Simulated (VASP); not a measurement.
# Mg3SbF3 (P-4m2) in VASP: single point with PBEsol

Aim: the single point of Mg3SbF3 with PBEsol.

All numbers are computed with VASP 6.6.1; they aren't measurements. Logs are shortened: lines on timing, memory, paths and dates and some standing lists are left out, and cuts for length are marked.

## Step 1: The cell of the first run

Symmetry: P-4m2, No. 115, tetragonal system. The conventional cell has a = 5.091 Å, b = 5.091 Å, c = 5.091 Å, α = 90.00°, β = 90.00°, γ = 90.00°. Within 3.3 Å of Mg (site symmetry 2mm) lie 4 F at 2.47 to 2.62 Å and 2 Sb at 2.55 Å. Within 3.4 Å of Mg (site symmetry -4m2) lie 2 Sb at 2.55 Å and 4 F at 2.55 Å. Sb (site symmetry -4m2) has 6 Mg at 2.55 Å within 3.4 Å. Within 3.3 Å of F (site symmetry 2mm) lie 4 Mg at 2.47 to 2.62 Å. Within 3.4 Å of F (site symmetry -4m2) lie 4 Mg at 2.55 Å.

## Step 2: Single point, PBEsol (atoms displaced along a vibrational mode)

Input file INCAR:

```
  PREC = Accurate
  ENCUT = 520
  EDIFF = 1E-6
  ISMEAR = 0
  SIGMA = 0.02
  LREAL = F
  LASPH = T
  NELM = 60
  ALGO = Normal
  ISIF = 2
  LWAVE = F
  LCHARG = F
  GGA = PS
  NBANDS = 25
```

Input file KPOINTS:

```
regular mesh
0
Gamma
  6 6 6
```

Input file POSCAR:

```
Mg3SbF3
1.0
    5.0906256776      0.0000000000      0.0000000000
    0.0000000000      5.0906256776      0.0000000000
    0.0000000000      0.0000000000      5.0906256776
Mg Sb F
3 1 3
Direct
    0.0000000000      0.5078575803      0.5000000000
    0.5000000000      0.0000000000      0.5000000000
    0.5000000000      0.4921424197      0.0000000000
    0.5000000000      0.5000000000      0.5000000000
    0.5000000000      0.0067812761      0.0000000000
    0.0000000000      0.5000000000      0.0000000000
    0.0000000000     -0.0067812761      0.5000000000
```

Potentials or basis: VASP PAW PBE potentials, release 64 (Mg, Sb, F).

Launch:

```
$ cat potpaw_PBE.64/Mg/POTCAR potpaw_PBE.64/Sb/POTCAR potpaw_PBE.64/F/POTCAR > POTCAR
$ mpirun -np 1 vasp_std > vasp.out
```

OUTCAR:

```text
PREC = Accurate
   ENCUT = 520
   EDIFF = 1E-6
   ISMEAR = 0
   LREAL = F
   LASPH = T
   NELM = 60
   ISIF = 2
   GGA = PS

 ion  position               nearest neighbor table
   1  0.000  0.508  0.500-   7 2.47   6 2.55   4 2.55   6 2.55   4 2.55   7 2.62   2 3.57   2 3.57
                             3 3.60   3 3.60   3 3.60   3 3.60   2 3.63   2 3.63
   2  0.500  0.000  0.500-   4 2.55   4 2.55   7 2.55   5 2.55   5 2.55   7 2.55   3 3.57   1 3.57
                             1 3.57   3 3.57   3 3.63   1 3.63   3 3.63   1 3.63
   3  0.500  0.492  0.000-   5 2.47   4 2.55   6 2.55   4 2.55   6 2.55   5 2.62   2 3.57   2 3.57
                             1 3.60   1 3.60   1 3.60   1 3.60   2 3.63   2 3.63
   4  0.500  0.500  0.500-   2 2.55   2 2.55   3 2.55   3 2.55   1 2.55   1 2.55
   5  0.500  0.007  0.000-   3 2.47   2 2.55   2 2.55   3 2.62
   6  0.000  0.500  0.000-   1 2.55   3 2.55   1 2.55   3 2.55
   7  0.000  0.993  0.500-   1 2.47   2 2.55   2 2.55   1 2.62

  LATTYP: Found a simple cubic cell.
 ALAT       =     5.0906256776

  Lattice vectors:

 A1 = (   5.0906256776,   0.0000000000,   0.0000000000)
 A2 = (   0.0000000000,   5.0906256776,   0.0000000000)
 A3 = (   0.0000000000,   0.0000000000,   5.0906256776)

Analysis of symmetry for initial positions (statically):
=====================================================================
 Subroutine PRICEL returns:
 Original cell was already a primitive cell.

 Routine SETGRP: Setting up the symmetry group for a
 simple cubic supercell.

 Subroutine GETGRP returns: Found  8 space group operations
 (whereof  8 operations were pure point group operations)
 out of a pool of 48 trial point group operations.

The static configuration has the point symmetry D_2d.

Analysis of symmetry for dynamics (positions and initial velocities):
=====================================================================
 Subroutine PRICEL returns:
 Original cell was already a primitive cell.

 Routine SETGRP: Setting up the symmetry group for a
 simple cubic supercell.

 Subroutine GETGRP returns: Found  8 space group operations
 (whereof  8 operations were pure point group operations)
 out of a pool of 48 trial point group operations.

The dynamic configuration has the point symmetry D_2d.

 Subroutine INISYM returns: Found  8 space group operations
 (whereof  8 operations are pure point group operations),
 and found     1 'primitive' translations

----------------------------------------------------------------------------------------

                                     Primitive cell

  volume of cell :     131.9209

  direct lattice vectors                    reciprocal lattice vectors
     5.090625678  0.000000000  0.000000000     0.196439507  0.000000000  0.000000000
     0.000000000  5.090625678  0.000000000     0.000000000  0.196439507  0.000000000
     0.000000000  0.000000000  5.090625678     0.000000000  0.000000000  0.196439507

  length of vectors
     5.090625678  5.090625678  5.090625678     0.196439507  0.196439507  0.196439507

  position of ions in fractional coordinates (direct lattice)
     0.000000000  0.507857580  0.500000000
     0.500000000  0.000000000  0.500000000
     0.500000000  0.492142420  0.000000000
     0.500000000  0.500000000  0.500000000
     0.500000000  0.006781276  0.000000000
     0.000000000  0.500000000  0.000000000
     0.000000000  0.993218724  0.500000000

  ion indices of the primitive-cell ions
   primitive index   ion index
                 1           1
                 2           2
                 3           3
                 4           4
                 5           5
                 6           6
                 7           7

----------------------------------------------------------------------------------------

 KPOINTS: regular mesh

Automatic generation of k-mesh.
 Grid dimensions read from file:
 generate k-points for:    6    6    6

 Generating k-lattice:

  Cartesian coordinates                     Fractional coordinates (reciprocal lattice)
     0.032739918  0.000000000  0.000000000     0.166666667  0.000000000  0.000000000
     0.000000000  0.032739918  0.000000000     0.000000000  0.166666667  0.000000000
     0.000000000  0.000000000  0.032739918     0.000000000  0.000000000  0.166666667

  Length of vectors
     0.032739918  0.032739918  0.032739918

  Shift w.r.t. Gamma in fractional coordinates (k-lattice)
     0.000000000  0.000000000  0.000000000

 Subroutine IBZKPT returns following result:
 ===========================================

 Found     40 irreducible k-points:

 Following reciprocal coordinates:
            Coordinates               Weight
  0.000000  0.000000  0.000000      1.000000
  0.166667  0.000000  0.000000      4.000000
  0.000000  0.166667  0.000000      2.000000
  0.333333  0.000000  0.000000      4.000000
  0.000000  0.333333  0.000000      2.000000
  0.500000  0.000000  0.000000      2.000000
[... 16 lines left out ...]
  0.166667  0.166667  0.166667      8.000000
  0.333333  0.166667  0.166667     16.000000
 [... further k-points ...]
   k-points           NKPTS =     40   k-points in BZ     NKDIM =     40   number of bands    NBANDS=     25
   number of dos      NEDOS =    301   number of ions     NIONS =      7
   total plane-waves  NPLWV =  64000
   dimension x,y,z NGX =    40 NGY =   40 NGZ =   40
   dimension x,y,z NGXF=    80 NGYF=   80 NGZF=   80
   ions per type =               3   1   3
   NGX,Y,Z   is equivalent  to a cutoff of  13.06, 13.06, 13.06 a.u.
   NGXF,Y,Z  is equivalent  to a cutoff of  26.13, 26.13, 26.13 a.u.
 SYSTEM =  unknown system
   PREC   = accura    normal or accurate (medium, high low for compatibility)
   ISTART =      0    job   : 0-new  1-cont  2-samecut
   ICHARG =      2    charge: 1-file 2-atom 10-const
   ISPIN  =      1    spin polarized calculation?
   LNONCOLLINEAR =      F non collinear calculations
   LSORBIT =      F    spin-orbit coupling
   LASPH  =      T    aspherical Exc in radial PAW
   ENCUT  =  520.0 eV  38.22 Ry    6.18 a.u.   9.47  9.47  9.47*2*pi/ulx,y,z
   NELM   =     60;   NELMIN=  2; NELMDL= -5     # of ELM steps
   EDIFF  = 0.1E-05   stopping-criterion for ELM
   LREAL  =      F    real-space projection
   EDIFFG = 0.1E-04   stopping-criterion for IOM
   NSW    =      0    number of steps for IOM
   IBRION =     -1    ionic relax: 0-MD 1-quasi-New 2-CG
   NFREE  =      0    steps in history (QN), initial steepest desc. (CG)
   ISIF   =      2    stress and relaxation
   ISYM   =      2    0-nonsym 1-usesym 2-fastsym
   POTIM  = 0.5000    time-step for ionic-motion
   TEBEG  =    0.0;   TEEND  =   0.0 temperature during run
   PSTRESS=    0.0 pullay stress
   NELECT =      32.0000    total number of electrons
   NUPDOWN=      -1.0000    fix difference up-down
   EMIN   =  10.00;   EMAX   =-10.00  energy-range for DOS
   EFERMI =   0.00;   METHOD = LEGACY
   ISMEAR =     0;   SIGMA  =   0.02  broadening in eV -4-tet -1-fermi 0-gaus
   EFERMI_NEDOS =   21; number of points for ismear=-14 and -15
   IALGO  =     38    algorithm
   IMIX   =      4    mixing-type and parameters
     AMIX     =   0.40;   BMIX     =  1.00
     AMIX_MAG =   1.60;   BMIX_MAG =  1.00
  volume/ion in A,a.u.               =      18.85       127.18
  Fermi-wavevector in a.u.,A,eV,Ry     =   1.020987  1.929386 14.182917  1.042415
  Thomas-Fermi vector in A             =   2.154587
   LORBIT       =      0    0 simple, 1 ext, 2 COOP (PROOUT), +10 PAW based schemes
   GGA     = PS    functional components
   LHFCALC =     F    Hartree Fock is set to
   AEXX    =    0.0000 exact exchange contribution
   IVDW    =     0    specifies the selected vdW correction
   LEPSILON=     F    determine dielectric tensor
   LRPA    =     F    only Hartree local field effects (RPA)
 non-spin polarized calculation
 Gauss-broadening in eV      SIGMA  =   0.02
  energy-cutoff  :      520.00
  volume of cell :      131.92
 maximum number of plane-waves:      3596
 NGX is ok and might be reduce to    40
   NGX = 19   NGY = 19   NGZ = 19

 number of electron      32.0000028 magnetization

 Free energy of the ion-electron system (eV)
  ---------------------------------------------------
  ext. energy  EPLUGINS =         0.00000000
  ---------------------------------------------------
  free energy    TOTEN  =       -27.79885645 eV

  energy without entropy =      -27.79885645  energy(sigma->0) =      -27.79885645

 E-fermi :   0.6987     XC(G=0):  -8.5564

 val. band max:        0.5834300585   @ k =   0.0000   0.0000   0.0000
 cond. band min:       4.1422664842   @ k =   0.0000   0.0000   0.0000
 fundamental gap:      3.5588364258
 Fermi energy:         0.6987037169

 k-point     1 :       0.0000    0.0000    0.0000
  band No.  band energies     occupation
      1     -19.9900      2.00000
      2     -19.8951      2.00000
      3     -19.8851      2.00000
      4      -7.8077      2.00000
      5      -2.7333      2.00000
      6      -2.7292      2.00000
[... 17 lines left out ...]
     24      10.0068      0.00000
     25      10.0164      0.00000

 k-point     2 :       0.1667    0.0000    0.0000
  band No.  band energies     occupation
      1     -19.9833      2.00000
      2     -19.8995      2.00000
      3     -19.8854      2.00000
      4      -7.7951      2.00000
      5      -2.6726      2.00000
      6      -2.6681      2.00000
[... 17 lines left out ...]
     24      10.1850      0.00000
     25      10.2110      0.00000

 k-point     3 :       0.0000    0.1667    0.0000
  band No.  band energies     occupation
      1     -19.9837      2.00000
      2     -19.8949      2.00000
      3     -19.8897      2.00000
      4      -7.7950      2.00000
      5      -2.6677      2.00000
      6      -2.6677      2.00000
[... 552 lines left out ...]
 k-point    23 :       0.1667    0.1667    0.1667
  band No.  band energies     occupation
      1     -19.9720      2.00000
      2     -19.9020      2.00000
      3     -19.8916      2.00000
      4      -7.7549      2.00000
      5      -2.7350      2.00000
      6      -2.7290      2.00000
[... 17 lines left out ...]
     24      10.1726      0.00000
     25      10.1917      0.00000

 k-point    24 :       0.3333    0.1667    0.1667
  band No.  band energies     occupation
      1     -19.9565      2.00000
      2     -19.9132      2.00000
      3     -19.8917      2.00000
      4      -7.7088      2.00000
      5      -2.7590      2.00000
      6      -2.7531      2.00000
[... 17 lines left out ...]
     24      10.2224      0.00000
     25      10.4216      0.00000

 [... further k-points ...]

------------------------ aborting loop because EDIFF is reached ----------------------------------------

  FORCE on cell =-STRESS in cart. coord.  units (eV):
  Direction    XX          YY          ZZ          XY          YZ          ZX
  --------------------------------------------------------------------------------------
  -------------------------------------------------------------------------------------
  Total       -0.0180676      0.0168581     -0.0180676      0.0000000      0.0000000     -0.0000000
  in kB       -0.2194311      0.2047408     -0.2194311      0.0000000      0.0000000     -0.0000000
  external PRESSURE =      -0.0780405 kB  Pullay stress =       0.0000000 kB

 VOLUME and BASIS-vectors are now :
 -----------------------------------------------------------------------------
  energy-cutoff  :      520.00
  volume of cell :      131.92
      direct lattice vectors                 reciprocal lattice vectors
     5.090625678  0.000000000  0.000000000     0.196439507  0.000000000  0.000000000
     0.000000000  5.090625678  0.000000000     0.000000000  0.196439507  0.000000000
     0.000000000  0.000000000  5.090625678     0.000000000  0.000000000  0.196439507

 POSITION                                       TOTAL-FORCE (eV/Angst)
 -----------------------------------------------------------------------------------
      0.00000      2.58531      2.54531        -0.000000      0.249424      0.000000
      2.54531      0.00000      2.54531        -0.000000      0.000000     -0.000000
      2.54531      2.50531      0.00000        -0.000000     -0.249424     -0.000000
      2.54531      2.54531      2.54531        -0.000000      0.000000     -0.000000
      2.54531      0.03452      0.00000         0.000000      0.167230     -0.000000
      0.00000      2.54531      0.00000        -0.000000      0.000000     -0.000000
      0.00000      5.05610      2.54531        -0.000000     -0.167230      0.000000
 -----------------------------------------------------------------------------------
    total drift:                               -0.000000     -0.000000     -0.000000

  FREE ENERGIE OF THE ION-ELECTRON SYSTEM (eV)
  ---------------------------------------------------
  free  energy   TOTEN  =       -27.7988564531 eV

  energy  without entropy=      -27.7988564531  energy(sigma->0) =      -27.79885645
```

Wall time 1.9 min (1 thread of Intel Xeon Platinum 8488C (Sapphire Rapids), shared host); peak memory 0.3 GiB.

What came out:

| Property | Result |
| --- | --- |
| Free energy | -27.7989 eV |
| Pressure | 0.0 GPa |
| Largest force | 0.249 eV/Å |
| Band gap on the k mesh | 3.56 eV |

Forces on the atoms (eV/Å):
```
Mg   0.000  0.249  0.000
Mg   0.000  0.000  0.000
Mg   0.000 -0.249  0.000
Sb   0.000  0.000  0.000
F    0.000  0.167  0.000
F    0.000  0.000  0.000
F    0.000 -0.167  0.000
```

Caveat: the cell differs from its parent crystal (atoms displaced along a vibrational mode); the PAW data sets were made with another functional, which shifts forces and pressure a little; spin-orbit coupling is left out, which moves the levels of the heavy elements. A k mesh can miss the band edges.
